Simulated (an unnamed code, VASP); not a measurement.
# TiTeSe: VASP beside the unnamed code, part 2 of 2

Aim: how closely do two programs agree when they are given the same cell, functional and k mesh? The cell is taken from a series of runs on this material, whose earlier steps may have relaxed, scaled, displaced or heated it; both programs get it as it stands.

VASP 6.6.1 and the unnamed code.

So far: The starting structure; VASP: zone-centre phonons, PBEsol.

**3. The unnamed code: zone-centre phonons, PBEsol**

Level of this step: the unnamed code beside VASP: Kohn-Sham DFT, plane waves, PBEsol (unnamed code).

The unnamed code runs on its PAW soft_1 files.

The same cell, functional, mesh and smearing now go to the unnamed code, which takes its cutoff from its data sets.

input.yaml reads:

```yaml
crystal:
  lattice:
    - [3.5700281122, 0.0, 0.0]
    - [-1.7850140561, 3.1535697382, 0.0]
    - [0.0, 0.0, 30.0]
  atoms:
    - { symbol: Ti, position: [0.0003014545, 0.0006029091, 0.337034885] }
    - { symbol: Se, position: [0.331571759, 0.6631435179, 0.3839200688] }
    - { symbol: Te, position: [0.6681267865, 0.3362535731, 0.2757117128] }
  periodic: [true, true, false]
kpoints:
  mp_grid: { grid: [15, 15, 1] }
hamiltonian:
  xc: pbesol
  pseudopotentials: { kind: paw, paw: { folder: soft_1 }, xc_functional: pbe }
scf:
  occupations: { method: methfessel_paxton, width: 0.2 }
output:
  eigenvalues: true
phonons:
  method: dfpt
```

The run is started by

```console
> dft run input.yaml --threads 4 --pin off --max-ram 16384MiB --backend cpu --events-out ev --progress --plain --runs-dir out
```

Numbers of over 12 decimals in the logs are rounded to 6 here.

Log:

```text
zone centre: on kpoints.mp_grid the ground state, and the responses unless they are solved on pairs of k-points, stand on 64 of the mesh's 225 k-points, reduced under 2 symmetry operations, with k and −k counted as one. Each operation leaves every solved displacement unchanged or reverses it
Engine: dft, aarch64-unknown-linux-gnu
Pseudopotentials: kind: paw
Pseudopotential: Ti, paw, valence charge 12, recommended cutoff 420 eV (normal), soft_1/Ti.paw
Pseudopotential: Se, paw, valence charge 16, recommended cutoff 420 eV (normal), soft_1/Se.paw
Pseudopotential: Te, paw, valence charge 16, recommended cutoff 420 eV (normal), soft_1/Te.paw
Functional definition: PBEsol
  exchange = pbesol_x
  correlation = pbesol_c
Crystal: 3 atoms, lattice volume = 337.750 Å³
Basis set: ecut = 420 eV, 6503 PW (Γ), exchange–correlation on 60×60×432 points (8 copies of the dense FFT grid, shifted against one another)
Bands: 27, of which v1, the nominal top of the filled ones, is band 22 counted from 1 (21 counted from 0)
Symmetry: 2 space group operations
k-points: 64 of 225 (time reversal used)
Non-local potential: Ti, projectors of the file, l = 0: 3, l = 1: 2, l = 2: 3, l = 3: 1
Non-local potential: Se, projectors of the file, l = 0: 2, l = 1: 2, l = 2: 3, l = 3: 1
Non-local potential: Te, projectors of the file, l = 0: 2, l = 1: 2, l = 2: 2, l = 3: 1
PAW form: soft (Blöchl's): semilocal exchange-correlation on the pseudo side does not see the compensation charge
PAW frozen core: Ti, regenerated for the run's functional, and the local potential with it (the file was generated under x = pbe(κ = 0.804, μ = 0.219515), c = pbe(β = 0.066725))
PAW frozen core: Se, regenerated for the run's functional, and the local potential with it (the file was generated under x = pbe(κ = 0.804, μ = 0.219515), c = pbe(β = 0.066725))
PAW frozen core: Te, regenerated for the run's functional, and the local potential with it (the file was generated under x = pbe(κ = 0.804, μ = 0.219515), c = pbe(β = 0.066725))
PAW one-centre angular grid: Ti, 590 points (default); XC on 64 Gauss nodes
PAW one-centre angular grid: Se, 590 points (default); XC on 64 Gauss nodes
PAW one-centre angular grid: Te, 590 points (default); XC on 64 Gauss nodes
Initial density: superposition of atomic densities (neutral atoms: chi_scale 0, normalization atom)
Initial wavefunctions: pseudopotential atomic-orbital guess
Functional: x = pbesol(κ = 0.804, μ = 0.123457), c = pbesol(β = 0.046)
SCF iter   1: F=—  HF=-14802.924229 eV  |F-HF|=—  |Δ(HF+E_count)|=         —  Δρ=1.68e-2  dr2=2.06e0  ethr=3.10e-3  ⟨swp⟩=13.5  Hψ=11587  notcnv=0
preconditioner: auto → LDOS  [metal: Δε(μ)=0.051 eV  Ē_g=7.067 eV  σ=0.200 eV  W_gap=0.21  n_scr=18 (ndim 8)  ℏωp=8.1 eV  f_vac=0.753  D(μ)=1.27/eV (n_scr^D=6)  β→1.0]
SCF iter   2: F=—  HF=-14803.300262 eV  |F-HF|=—  |Δ(HF+E_count)|=   3.76e-1  S|Δr|=    0.00e0  Δρ=1.47e-2  dr2=6.14e0  ethr=3.10e-3  ⟨swp⟩=4.9  Hψ=4920  notcnv=0  recentre
SCF iter   3: F=—  HF=-14802.466753 eV  |F-HF|=—  |Δ(HF+E_count)|=   8.34e-1  S|Δr|=    0.00e0  Δρ=4.68e-3  dr2=3.45e-1  ethr=3.10e-3  ⟨swp⟩=4.3  Hψ=4393  notcnv=0
SCF iter   4: F=—  HF=-14802.433080 eV  |F-HF|=—  |Δ(HF+E_count)|=   3.37e-2  S|Δr|=    0.00e0  Δρ=2.07e-3  dr2=2.41e-2  ethr=7.84e-4  ⟨swp⟩=2.1  Hψ=2491  notcnv=0
SCF iter   5: F=—  HF=-14802.431637 eV  |F-HF|=—  |Δ(HF+E_count)|=   1.44e-3  S|Δr|=    0.00e0  Δρ=6.39e-4  dr2=1.77e-3  ethr=5.48e-5  ⟨swp⟩=3.1  Hψ=3350  notcnv=0
SCF iter   6: F=—  HF=-14802.431453 eV  |F-HF|=—  |Δ(HF+E_count)|=   1.84e-4  S|Δr|=    0.00e0  Δρ=2.59e-4  dr2=1.97e-4  ethr=4.03e-6  ⟨swp⟩=3.8  Hψ=3886  notcnv=0
SCF iter   7: F=—  HF=-14802.431505 eV  |F-HF|=—  |Δ(HF+E_count)|=   5.21e-5  S|Δr|=    0.00e0  Δρ=4.71e-5  dr2=1.11e-5  ethr=4.48e-7  ⟨swp⟩=2.8  Hψ=2663  notcnv=0
SCF iter   8: F=—  HF=-14802.431498 eV  |F-HF|=—  |Δ(HF+E_count)|=   7.68e-6  S|Δr|=    0.00e0  Δρ=1.51e-5  dr2=8.14e-7  ethr=2.53e-8  ⟨swp⟩=3.0  Hψ=2802  notcnv=0
SCF iter   9: F=—  HF=-14802.431493 eV  |F-HF|=—  |Δ(HF+E_count)|=   4.64e-6  S|Δr|=    0.00e0  Δρ=3.55e-6  dr2=5.58e-8  ethr=1.85e-9  ⟨swp⟩=3.1  Hψ=3741  notcnv=0
SCF iter  10: F=—  HF=-14802.431493 eV  |F-HF|=—  |Δ(HF+E_count)|=   3.11e-7  S|Δr|=    0.00e0  Δρ=1.02e-6  dr2=5.11e-9  ethr=1.27e-10  ⟨swp⟩=3.9  Hψ=3920  notcnv=0
SCF iter  11: F=—  HF=-14802.431493 eV  |F-HF|=—  |Δ(HF+E_count)|=   2.82e-8  S|Δr|=    0.00e0  Δρ=2.27e-7  dr2=1.42e-10  ethr=1.16e-11  ⟨swp⟩=3.2  Hψ=3262  notcnv=0
SCF iter  12: F=—  HF=-14802.431493 eV  |F-HF|=—  |Δ(HF+E_count)|=   2.86e-9  S|Δr|=    0.00e0  Δρ=6.68e-8  dr2=4.58e-11  ethr=1.00e-12  ⟨swp⟩=2.9  Hψ=3024  notcnv=0
SCF iter  13: F=-14802.431493 eV  HF=-14802.431493 eV  |F-HF|=1.89e-10  |Δ(HF+E_count)|=  7.73e-10  S|Δr|=    0.00e0  Δρ=2.36e-8  dr2=5.56e-12  ethr=1.00e-12  ⟨swp⟩=14.2  Hψ=13504  notcnv=0
SCF 1 converged in 13 iterations: F = -14802.431493 eV  dr2 = 5.56e-12
  greatest PAW one-centre occupation: 1.000 electrons in one spin orbital (limit 2), on the Se atom at site 1 (counted from 0), in its partial waves of l = 2
DFPT response loops at Γ: preconditioner auto → none (partly filled bands, converged f_vac=0.761); β = 0.50; Broyden in place of MSR1
SCF converged after 13 iterations
Stability not checked: this state was not tested for a lower state beside it, because cold or Methfessel-Paxton smearing, or corrected tetrahedra, fill the levels in a way that the test cannot read (fill_not_monotonic; see scf.lower_state_search)
Free energy (F): -14802.431493 eV
Harris-Foulkes:  -14802.431493 eV  (|F-HF|=1.89e-10)
Internal energy: -14802.432269 eV  (E = F + TS)
E sigma→0 (E₀):  -14802.431687 eV
Entropy (-TS):   0.000775 eV (0.258 meV/atom)
Fermi energy:    -4.917012 eV
Step filling:    the computed levels leave a gap of 0.0132 eV = 0.1 smearing widths at the electron count; against every level under it full and every level over it empty, smearing changes F+E_penalty+E_count by +1.263 meV and its σ→0 estimate by +1.069 meV
--- Per-component energies (eV) ---
  E_band       = -1453.177616
  E_kinetic    = 563.679772
  E_local      = -95472.285165  (includes V_loc(G=0)·N_el)
  E_nonlocal   = -222.691232
  E_hartree    = 47387.068154
  E_xc         = -321.580043
  E_vxc        = -337.485166  (∫ρ·V_xc dr)
  E_paw        = -7696.910846  (= ΣΔE_a)
  E_vpaw       = -758.532013  (= ΣTr[D̂ρ^β])
  E_aug_tail   = -0.000360  (compensation charges beyond the density's cutoff)
  E_ewald      = 40958.764802
  E_core_change = 1.522648  (= ΣΔE_core)
  E_smearing   = 0.000775  (= −TS)
  E_closure    = -0.000000  (closes the sum)
  Σ components = -14802.431493   (vs F -14802.431493, Δ=0.00e0)
--- Band table (eV; the first three rows and the last of 64) ---
  k-point 0: bands = [... 18 lower, -7.1447, -6.7203, -4.6145, -4.5319, -4.1403, -3.9716, -3.8093, -1.4003, ... 1 higher]
  k-point 1: bands = [... 18 lower, -7.1366, -6.5446, -4.9432, -4.6885, -4.3507, -3.7541, -3.6847, -1.7383, ... 1 higher]
  k-point 2: bands = [... 18 lower, -7.1188, -6.3421, -5.7664, -4.9731, -4.4664, -3.6179, -3.5031, -2.2792, ... 1 higher]
  k-point 63: bands = [... 18 lower, -7.8692, -7.8055, -7.0930, -6.6503, -4.3157, -3.7835, -3.4302, -2.6687, ... 1 higher]
--- Phonons (Γ-DFPT): 9 representative perturbations + reference, on 64 of 225 k-points (Σ response iterations 43) ---
  k mesh reduced under 2 symmetry operations, with k and −k counted as one. Each operation leaves every solved displacement unchanged or reverses it
  ASR residual: 5.256e-5 → 0.000e0 eV/Å²; symmetrization residual: 6.433e-5 eV/Å²
  ASR residual per site (eV/Å²): 4.69e-5 2.08e-5 5.26e-5
  Γ frequencies (cm⁻¹): 0.00 0.00 0.00 104.42 104.80 158.74 194.26 198.25 310.21
  non-analytic LO–TO correction: not included (Born effective charges unavailable; polar crystals: no LO–TO splitting at Γ)
```

Elapsed: 2.8 min, on 4 threads of Arm Neoverse V2, shared host; peak memory 2.3 GiB.

In the SCF lines HF is the Harris–Foulkes energy and dr2 the Hartree energy of the density residual, in eV; the loop may stop once dr2 is under the threshold and the program's other checks hold. Hψ counts applications of the Hamiltonian.

**4. Differences**

Known differences besides the potentials themselves: the unnamed code cuts the interaction across the vacuum, VASP repeats the sheet without a dipole correction; the data sets hold 44 valence electrons in the unnamed code (on its PAW soft_1 files) and 24 in VASP; the cutoff is 420 eV in the unnamed code and 500 eV in VASP; the unnamed code makes its cores anew for this functional, VASP keeps those of its PBE data sets. Total energies have different zeros and are not compared.

Both answers:

```csv
quantity,unnamed code,VASP,difference
optical mode 1 (cm⁻¹),104.4,104.7,-0.31 %
optical mode 2 (cm⁻¹),104.8,105.1,-0.28 %
optical mode 3 (cm⁻¹),158.7,158.8,-0.03 %
optical mode 4 (cm⁻¹),194.3,195.4,-0.56 %
optical mode 5 (cm⁻¹),198.2,199.9,-0.81 %
optical mode 6 (cm⁻¹),310.2,311.1,-0.28 %
```

Modes are paired by rising frequency, not by their patterns, so a pair may set unlike modes beside each other; they are those without the splitting of longitudinal modes. Where the cell holds vacuum, a pressure given here is an average over it and none of the material.

**5. Results**

```json
{"r.m.s. difference of the optical zone-centre modes, each program's sorted by frequency (zone-centre phonons, PBEsol)": "0.90 cm⁻¹", "difference in optical mode 5 (zone-centre phonons, PBEsol)": "-0.8 %"}
```

In words: The r.m.s. difference of the optical zone-centre modes, each program's sorted by frequency is 0.90 cm⁻¹ (zone-centre phonons, PBEsol). The data sets hold unlike numbers of valence electrons (44 in the unnamed code and 24 in VASP), so part of the differences may come from the potentials. Among the rows given in per cent, the largest difference of the zone-centre phonons, PBEsol pair is in optical mode 5, -0.8 %. Such differences can come from data sets, numerical settings and the points named under the comparisons, not from the functional's error against experiment.

[Lines on the potential files, build, host, timing and source positions are cut from VASP's logs without a mark.]

[Logs are printed without paths, hosts, clocks, repeated set-up lines and the standing remarks that a program may print on its own settings, such as how far it seeks lower states.]

[Hosts, paths, dates, database ids (printed as entryN), source tags and the programs' standing remarks are cut or masked in the printed files.]

[VASP runs that did not converge can be left out without a line of their own.]
